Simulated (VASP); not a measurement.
Input for VASP

**KPOINTS**
```
Automatic mesh
0
Monkhorst-Pack
9 8 4
0 0 0
```

### INCAR
```
SYSTEM = PrN
PREC = Accurate
ENCUT = 520
EDIFF = 1E-6
NELM = 100
ALGO = Normal
LREAL = .FALSE.
LASPH = .TRUE.
ISMEAR = 1
SIGMA = 0.1
GGA = PE
LMAXMIX = 6
LWAVE = .FALSE.
LCHARG = .FALSE.
ISIF = 2
```

### POSCAR
```
PrN
1
    0.0000000000     2.6066250000     2.6066250000
    2.6066250000     0.0000000000     2.6066250000
    2.6066250000     2.6066250000     0.0000000000
Pr N
1 1
Direct
  0.5000000000   0.5000000000   0.5000000000
  0.0000000000   0.0000000000   0.0000000000
```

POTCAR, in this order: Pr_3 N (PBE.64 set). Program: vasp_std.

The run wrote:

standard output:
```
 POSCAR found type information on POSCAR PrN
 POSCAR found :  2 types and       2 ions
 Reading from existing POTCAR
 Reading from existing POTCAR
 LDA part: xc-table for (Slater+PW92), standard interpolation

 -----------------------------------------------------------------------------
|                                                                             |
|           W    W    AA    RRRRR   N    N  II  N    N   GGGG   !!!           |
|           W    W   A  A   R    R  NN   N  II  NN   N  G    G  !!!           |
|           W    W  A    A  R    R  N N  N  II  N N  N  G       !!!           |
|           W WW W  AAAAAA  RRRRR   N  N N  II  N  N N  G  GGG   !            |
|           WW  WW  A    A  R   R   N   NN  II  N   NN  G    G                |
|           W    W  A    A  R    R  N    N  II  N    N   GGGG   !!!           |
|                                                                             |
|     Your reciprocal lattice and k-lattice belong to different lattice       |
|     classes:                                                                |
|                                                                             |
|        The reciprocal lattice is body-centered cubic,                       |
|        whereas your k-lattice is triclinic.                                 |
|                                                                             |
|     Results are often still useful ...                                      |
|                                                                             |
 -----------------------------------------------------------------------------

 POSCAR, INCAR and KPOINTS ok, starting setup
 WAVECAR not read
 entering main loop
       N       E                     dE             d eps       ncg     rms          rms(c)
DAV:   1     0.872824618488E+02    0.87282E+02   -0.79625E+03  3456   0.127E+03
DAV:   2    -0.126299842751E+02   -0.99912E+02   -0.92618E+02  4220   0.269E+02
DAV:   3    -0.180065667791E+02   -0.53766E+01   -0.53241E+01  5048   0.613E+01
DAV:   4    -0.182386956218E+02   -0.23213E+00   -0.23202E+00  4532   0.977E+00
DAV:   5    -0.182417421178E+02   -0.30465E-02   -0.30464E-02  4804   0.105E+00    0.104E+01
DAV:   6    -0.160646043350E+02    0.21771E+01   -0.14852E+01  4276   0.290E+01    0.661E+00
DAV:   7    -0.156883098667E+02    0.37629E+00   -0.16952E+00  4172   0.972E+00    0.258E+00
DAV:   8    -0.156593247865E+02    0.28985E-01   -0.11607E-01  4536   0.328E+00    0.648E-01
DAV:   9    -0.156593565574E+02   -0.31771E-04   -0.63561E-03  4712   0.708E-01    0.263E-01
DAV:  10    -0.156597739706E+02   -0.41741E-03   -0.60581E-04  4440   0.261E-01    0.266E-02
DAV:  11    -0.156597883579E+02   -0.14387E-04   -0.48551E-05  5108   0.518E-02    0.119E-02
DAV:  12    -0.156597867984E+02    0.15595E-05   -0.61997E-06  5172   0.196E-02    0.382E-03
DAV:  13    -0.156597862106E+02    0.58776E-06   -0.62960E-07  2140   0.806E-03
   1 F= -.15659786E+02 E0= -.15659894E+02  d E =0.324217E-03
```

OUTCAR:
```
------------------------ aborting loop because EDIFF is reached ----------------------------------------
  FORCE on cell =-STRESS in cart. coord.  units (eV):
  Direction    XX          YY          ZZ          XY          YZ          ZX
  --------------------------------------------------------------------------------------
  Total        0.0713973      0.0713973      0.0713973     -0.0000000      0.0000000      0.0000000
  in kB        3.2294380      3.2294380      3.2294380     -0.0000000      0.0000000      0.0000000
  external PRESSURE =       3.2294380 kB  Pullay stress =       0.0000000 kB
  volume of cell :       35.42
      direct lattice vectors                 reciprocal lattice vectors
     0.000000000  2.606625000  2.606625000    -0.191818923  0.191818923  0.191818923
     2.606625000  0.000000000  2.606625000     0.191818923 -0.191818923  0.191818923
     2.606625000  2.606625000  0.000000000     0.191818923  0.191818923 -0.191818923
  FREE ENERGIE OF THE ION-ELECTRON SYSTEM (eV)
  ---------------------------------------------------
  free  energy   TOTEN  =       -15.6597862106 eV

  energy  without entropy=      -15.6601104279  energy(sigma->0) =      -15.65989428
```
(Selected blocks of OUTCAR.)

Problem. Read input and log: which fault does this run have?
A) POTCAR lists the elements in another order than POSCAR
B) the Γ-only program was given a k-mesh
C) the mesh has unequal divisions along equivalent axes and breaks the lattice's symmetry
D) selective dynamics freezes every atom

Solution. C, the mesh has unequal divisions along equivalent axes and breaks the lattice's symmetry. The run ends without an error. Against the sound run, the energy per atom (σ→0) decreases by 0.006 eV/atom; the pressure falls by 0.04 GPa.

To mend it, correct KPOINTS.
### KPOINTS
```
Automatic mesh
0
Gamma
9 9 9
0 0 0
```
The mended run (PBE GGA, plane waves, VASP's PBE PAW potentials (set 64)) converges, and its OSZICAR ends with
```
   1 F= -.15648009E+02 E0= -.15647931E+02  d E =-.231922E-03
```

The structure comes from a computed database's PrN entry (Fm-3m); how it stands against other phases isn't given here. The cell was not relaxed at this level. The 4f electrons are frozen in the core of the lanthanide potential, so 4f levels, which can set the real gap, and their magnetism are missing.
